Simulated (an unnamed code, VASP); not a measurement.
**SiTc (linear Tc-Si chain): VASP beside the unnamed code**

Wanted: the spread between two codes on one cell, functional and k mesh. The structure shown is the end of the unnamed-code relaxation below.

Calculated with the unnamed code; plane waves, with VASP 6.6.1 beside it; PBE.

## Step 1: Set-up

The cell holds 2 atoms: 1 Tc and 1 Si. Its edges and angles: a = 7.500 Å, b = 7.500 Å, c = 4.652 Å, α = 90.0°, β = 90.0°, γ = 90.0°. Vacuum lies along a and b. The structure's axis is c.

## Step 2: unnamed code: relaxation, PBE

The unnamed code runs on its default PAW (the set named soft_2) files.

This run makes the geometry at which the two programs are then compared.

input.yaml

```yaml
crystal:
  lattice:
    - [7.5, 0.0, 0.0]
    - [0.0, 7.5, 0.0]
    - [0.0, 0.0, 5.0052]
  atoms:
    - { symbol: Tc, position: [0.5, 0.5, 0.0], spin: 2.0 }
    - { symbol: Si, position: [0.5, 0.5, 0.5] }
magnetization:
  spin_polarized: true
kpoints:
  mp_grid: { grid: [1, 1, 16] }
scf:
  occupations: { method: fermi_dirac, width: 0.05 }
hamiltonian:
  xc: pbe
relax:
  cell: { fix: [a, b, alpha, beta, gamma] }
  max_steps: 60
```

Started as:

```console
$ dft run input.yaml --threads 4 --pin off --max-ram 8192MiB --backend cpu --events-out ev --progress --plain --runs-dir out
```

Numbers of over 12 decimals in the logs are rounded to 6 here.

What it wrote:

```text
Engine: dft, aarch64-unknown-linux-gnu
Pseudopotentials: kind: paw
Pseudopotential: Tc, paw, valence charge 15, recommended cutoff 500 eV (normal), Tc.paw
Pseudopotential: Si, paw, valence charge 4, recommended cutoff 420 eV (normal), Si.paw
Functional definition: PBE
  parameter kappa = 0.804
  parameter beta = 0.066725
  exchange = pbe_x(kappa = kappa, mu = beta*pi^2/3)
  correlation = pbe_c(beta = beta)
Crystal: 2 atoms, lattice volume = 281.543 Å³
Basis set: ecut = 500 eV, 7187 PW (Γ), exchange–correlation on 120×120×80 points (8 copies of the dense FFT grid, shifted against one another)
Bands: 15, of which v1, the nominal top of the filled ones, is band 10 counted from 1 (9 counted from 0)
Symmetry: 16 space group operations
Space group: P4/mmm (ITA 123), of the structure as read, at distance tolerance 6.6e-5 Å
Magnetic group: BNS 123.339 (UNI 999), of the structure as read, at distance tolerance 6.6e-5 Å
k-points: 9 of 16
Non-local potential: Tc, projectors of the file, l = 0: 3, l = 1: 3, l = 2: 2, l = 3: 2
Non-local potential: Si, projectors of the file, l = 0: 2, l = 1: 2, l = 2: 2
PAW form: soft (Blöchl's): semilocal exchange-correlation on the pseudo side does not see the compensation charge
PAW one-centre angular grid: Tc, 590 points (default); XC on 64 Gauss nodes
PAW one-centre angular grid: Si, 110 points (default); XC on 64 Gauss nodes
Initial density: superposition of atomic densities (neutral atoms: chi_scale 0, normalization atom)
Starting moments: Σ|m| = 2 μB on 1 of 2 sites
Initial wavefunctions: pseudopotential atomic-orbital guess
Functional: x = pbe(κ = 0.804, μ = 0.219515), c = pbe(β = 0.066725)
SCF iter   1: F=—  HF=-6027.314728 eV  |F-HF|=—  |Δ(HF+E_count)|=         —  Δρ=2.02e-2 (↑1.89e-2 ↓2.02e-2)  dr2=3.83e0  dr2_m=5.30e-1  M=2.958 μB ∫|m|=3.082 μB  β_m=0.30  ethr=3.10e-3  ⟨swp⟩=6.2  Hψ=1624  notcnv=0
Mixer restart at iter 1: flushing history
preconditioner: auto → Resta (q_TF=auto, 1.741 Å⁻¹)  ε∞=3.6  [insulator: Δε(μ)=0.213 eV  Ē_g=4.550 eV  σ=0.050 eV  W_gap=0.74  n_scr=30 (ndim 8)  ℏωp=7.3 eV  f_vac=0.586  D(μ)=0.79/eV (n_scr^D=0)  ε∞_Penn≈3.6  vacuum switching on, ρ_ref=1.5e-3 e/Å³]
spin=Collinear: Resta preconditioning applied to the charge; magnetization (m = ρ↑ − ρ↓) channel mixes plain (no charge-response kernel on spin).
SCF iter   2: F=—  HF=-6027.623956 eV  |F-HF|=—  |Δ(HF+E_count)|=   3.09e-1  Δρ=1.36e-2 (↑1.15e-2 ↓1.36e-2)  dr2=1.23e0  dr2_m=2.60e-1  M=3.009 μB ∫|m|=3.252 μB  β_m=0.48  ethr=3.10e-3  ⟨swp⟩=3.1  Hψ=636  notcnv=0
SCF iter   3: F=—  HF=-6027.684961 eV  |F-HF|=—  |Δ(HF+E_count)|=   6.10e-2  Δρ=4.39e-3 (↑4.39e-3 ↓3.92e-3)  dr2=1.01e-1  dr2_m=3.66e-2  M=3.055 μB ∫|m|=3.501 μB  β_m=0.54  ethr=3.10e-3  ⟨swp⟩=3.0  Hψ=501  notcnv=0
SCF iter   4: F=—  HF=-6027.778634 eV  |F-HF|=—  |Δ(HF+E_count)|=         —  Δρ=4.42e-3 (↑2.81e-3 ↓4.42e-3)  dr2=2.83e-2  dr2_m=3.18e-2  M=2.888 μB ∫|m|=3.951 μB  β_m=0.54  ethr=5.34e-4  ⟨swp⟩=3.2  Hψ=618  notcnv=0
Mixer restart at iter 4: flushing history
SCF iter   5: F=—  HF=-6027.794323 eV  |F-HF|=—  |Δ(HF+E_count)|=   1.57e-2  Δρ=2.75e-3 (↑2.58e-3 ↓2.75e-3)  dr2=6.63e-3  dr2_m=1.75e-2  M=2.832 μB ∫|m|=4.082 μB  β_m=0.77  ethr=1.49e-4  ⟨swp⟩=2.9  Hψ=508  notcnv=0
SCF iter   6: F=—  HF=-6027.803800 eV  |F-HF|=—  |Δ(HF+E_count)|=   9.48e-3  Δρ=1.66e-3 (↑7.28e-4 ↓1.66e-3)  dr2=1.52e-2  dr2_m=2.30e-3  M=2.757 μB ∫|m|=4.307 μB  β_m=0.69  ethr=3.49e-5  ⟨swp⟩=2.9  Hψ=657  notcnv=0
SCF iter   7: F=—  HF=-6027.804788 eV  |F-HF|=—  |Δ(HF+E_count)|=   9.88e-4  Δρ=2.10e-4 (↑1.95e-4 ↓2.10e-4)  dr2=1.21e-4  dr2_m=7.51e-5  M=2.734 μB ∫|m|=4.393 μB  β_m=0.77  ethr=3.49e-5  ⟨swp⟩=2.8  Hψ=587  notcnv=0
SCF iter   8: F=—  HF=-6027.804919 eV  |F-HF|=—  |Δ(HF+E_count)|=   1.31e-4  Δρ=5.85e-5 (↑5.85e-5 ↓5.64e-5)  dr2=1.06e-5  dr2_m=5.88e-6  M=2.736 μB ∫|m|=4.382 μB  β_m=0.89  ethr=6.38e-7  ⟨swp⟩=2.4  Hψ=492  notcnv=0
SCF iter   9: F=—  HF=-6027.804955 eV  |F-HF|=—  |Δ(HF+E_count)|=   3.51e-5  Δρ=2.33e-5 (↑2.23e-5 ↓2.33e-5)  dr2=1.45e-7  dr2_m=1.31e-6  M=2.733 μB ∫|m|=4.382 μB  β_m=0.94  ethr=5.58e-8  ⟨swp⟩=2.6  Hψ=477  notcnv=0
SCF iter  10: F=—  HF=-6027.804956 eV  |F-HF|=—  |Δ(HF+E_count)|=   1.73e-6  Δρ=6.10e-6 (↑5.83e-6 ↓6.10e-6)  dr2=4.74e-8  dr2_m=8.43e-8  M=2.731 μB ∫|m|=4.384 μB  β_m=0.97  ethr=7.63e-10  ⟨swp⟩=3.0  Hψ=552  notcnv=0
SCF iter  11: F=-6027.804956 eV  HF=-6027.804956 eV  |F-HF|=2.63e-8  |Δ(HF+E_count)|=   1.66e-7  Δρ=2.45e-6 (↑1.88e-6 ↓2.45e-6)  dr2=4.80e-8  dr2_m=6.22e-9  M=2.731 μB ∫|m|=4.384 μB  ethr=2.50e-10  ⟨swp⟩=2.9  Hψ=1062  notcnv=0
SCF 1 converged in 11 iterations: F = -6027.804956 eV  dr2 = 4.80e-8
  greatest PAW one-centre occupation: 0.989 electrons in one spin orbital (limit 2), on the Tc atom at site 0 (counted from 0), in its partial waves of l = 0
[...]
SCF iter   3: F=—  HF=-6028.023475 eV  |F-HF|=—  |Δ(HF+E_count)|=   7.08e-5  Δρ=1.11e-4 (↑1.08e-4 ↓1.11e-4)  dr2=1.19e-5  dr2_m=2.67e-5  M=3.093 μB ∫|m|=3.520 μB  β_m=0.78  ethr=4.94e-8  ⟨swp⟩=2.6  Hψ=492  notcnv=0
SCF iter   4: F=—  HF=-6028.023527 eV  |F-HF|=—  |Δ(HF+E_count)|=   5.21e-5  Δρ=5.68e-5 (↑4.58e-5 ↓5.68e-5)  dr2=3.68e-6  dr2_m=5.51e-6  M=3.083 μB ∫|m|=3.530 μB  β_m=0.82  ethr=2.54e-8  ⟨swp⟩=3.2  Hψ=579  notcnv=0
SCF iter   5: F=—  HF=-6028.023540 eV  |F-HF|=—  |Δ(HF+E_count)|=   1.30e-5  Δρ=3.38e-5 (↑3.14e-5 ↓3.38e-5)  dr2=4.23e-7  dr2_m=2.42e-6  M=3.078 μB ∫|m|=3.534 μB  β_m=0.91  ethr=7.83e-9  ⟨swp⟩=3.1  Hψ=555  notcnv=0
SCF iter   6: F=—  HF=-6028.023551 eV  |F-HF|=—  |Δ(HF+E_count)|=   1.12e-5  Δρ=8.39e-6 (↑6.50e-6 ↓8.39e-6)  dr2=5.37e-8  dr2_m=1.20e-7  M=3.071 μB ∫|m|=3.542 μB  β_m=0.96  ethr=9.01e-10  ⟨swp⟩=4.3  Hψ=733  notcnv=0
SCF iter   7: F=-6028.023552 eV  HF=-6028.023552 eV  |F-HF|=3.01e-8  |Δ(HF+E_count)|=   5.09e-7  Δρ=2.68e-6 (↑1.24e-6 ↓2.68e-6)  dr2=5.23e-8  dr2_m=5.36e-9  M=3.069 μB ∫|m|=3.544 μB  ethr=1.14e-10  ⟨swp⟩=1.9  Hψ=1034  notcnv=0
SCF 4 converged in 7 iterations: F = -6028.023552 eV  dr2 = 5.23e-8
relax step   4: F+E_penalty+E_count = -6028.02355171 eV  Δ(F+E_penalty+E_count) = -1.043e-3 eV  max|allowed force component| = 1.716e-29 eV/Å  Δτ_max = 0.0000 Å  P = -0.040 GPa  Ω = 262.074 Å³  energy of the carried Pulay correction = +9.005e-5 eV  fix = [a, b, alpha, beta, gamma]  reactions: a -0.012, b -0.012 GPa  (7 SCF iters, dr2 threshold 2.00e-7 eV, accepted)
[...]
relax step   5: F+E_penalty+E_count = -6028.02366526 eV  Δ(F+E_penalty+E_count) = -1.136e-4 eV  max|allowed force component| = 2.998e-29 eV/Å  Δτ_max = 0.0000 Å  P = -0.007 GPa  Ω = 261.692 Å³  energy of the carried Pulay correction = +9.184e-5 eV  fix = [a, b, alpha, beta, gamma]  reactions: a -0.012, b -0.012 GPa  (6 SCF iters, dr2 threshold 2.25e-8 eV, accepted)
[...]
relax step   6: F+E_penalty+E_count = -6028.02355076 eV  Δ(F+E_penalty+E_count) = +1.145e-4 eV  max|allowed force component| = 1.242e-29 eV/Å  Δτ_max = 0.0000 Å  P = -0.007 GPa  Ω = 261.692 Å³  fix = [a, b, alpha, beta, gamma]  reactions: a -0.012, b -0.012 GPa  stress off target by 2.46e-3 GPa on what of the cell is left free  SCF on the basis re-selected at this cell (its energy is not comparable with the rows above)  (8 SCF iters)
basis re-selected at this cell: Δ(F+E_penalty+E_count) = +1.145e-4 eV, ΔP = +0.000 GPa vs the last step (what re-selecting the basis moved, of the pressure what is left beyond the Pulay correction that the steps carried, after the strain that the cell walked since its last selection, with what the two solves' SCF thresholds leave and, on support functions, any second-order correction that the steps lacked; it is no measure of the basis error at this ecutwfc). The dense FFT grid was sized anew with the basis: this SCF ran on 60×60×36 points, the steps before it on 60×60×40, so part of this shift can come from that change (see relax.cell in the input reference). [rest of the remark cut]
SCF converged after 8 iterations
Magnetization: 3.0808 μB (11.0404 up, 7.9596 down)
Absolute magnetization: 3.5287 μB (∫|ρ↑−ρ↓|, with the PAW one-centre terms)
Spin contamination: 0.1317 ħ² per cell (⟨S²⟩ above its minimum at these occupations)
Per-site moments (μB) at R_I (Å): [(2.019004, 0.959538), (-0.091494, 0.959538)]
Free energy (F): -6028.023551 eV
Harris-Foulkes:  -6028.023551 eV  (|F-HF|=2.73e-12)
Internal energy: -6028.003841 eV  (E = F + TS)
E sigma→0 (E₀):  -6028.013696 eV
Entropy (-TS):   -0.019709 eV (-9.855 meV/atom)
Fermi energy:    -1.943710 eV
--- Per-component energies (eV) ---
  E_band       = -430.387641
  E_kinetic    = 662.886407
  E_local      = -3807.094705  (includes V_loc(G=0)·N_el)
  E_nonlocal   = 313.956990
  E_hartree    = 1428.836380
  E_xc         = -290.267757
  E_vxc        = -335.268141  (∫ρ·V_xc dr)
  E_paw        = -3790.980835  (= ΣΔE_a)
  E_vpaw       = -122.540976  (= ΣTr[D̂ρ^β])
  E_aug_tail   = -0.000022  (compensation charges beyond the density's cutoff)
  E_ewald      = -545.340299
  E_smearing   = -0.019709  (= −TS)
  E_closure    = -0.000000  (closes the sum)
  Σ components = -6028.023551   (vs F -6028.023551, Δ=0.00e0)
--- Forces (eV/Å), atoms counted from 1 ---
  atom   1  Tc     0.00000000    -0.00000000     0.00000000
  atom   2  Si     0.00000000    -0.00000000     0.00000000
  max |Σ_I F_I| component: 2.56e-29 eV/Å
--- Stress (GPa, compression-positive) ---
       -0.011563       0.000000       0.000000
        0.000000      -0.011563       0.000000
        0.000000       0.000000       0.002460
  P = ⅓ Tr σ = -0.0069 GPa (-0.069 kbar)
--- Relaxed structure (5 steps of the walk, 5 accepted, 1 SCFs on fresh bases) ---
  F+E_penalty+E_count = -6028.02355076 eV   max|allowed force component| = 1.242e-29 eV/Å   (the final SCF, on the basis selected at the relaxed cell)
  cell:  # Å, volume = 261.6922 Å³
    - [7.5, 0.0, 0.0]
    - [0.0, 7.5, 0.0]
    - [0.0, 0.0, 4.652305]
  atoms:
    - { symbol: Tc, position: [0.5, 0.5, 0.0] }
    - { symbol: Si, position: [0.5, 0.5, 0.5] }
```

The job ended after 11 s (4 threads of Arm Neoverse V2, shared host).

(Part 1 of 2 ends here.)

[Lines on the potential files, build, host, timing and source positions are cut from VASP's logs without a mark.]

[Logs are printed without paths, hosts, clocks, repeated set-up lines and the standing remarks that a program may print on its own settings, such as how far it seeks lower states.]

[Hosts, paths, dates, database ids (printed as entryN), source tags and the programs' standing remarks are cut or masked in the printed files.]

[VASP runs that did not converge can be left out without a line of their own.]
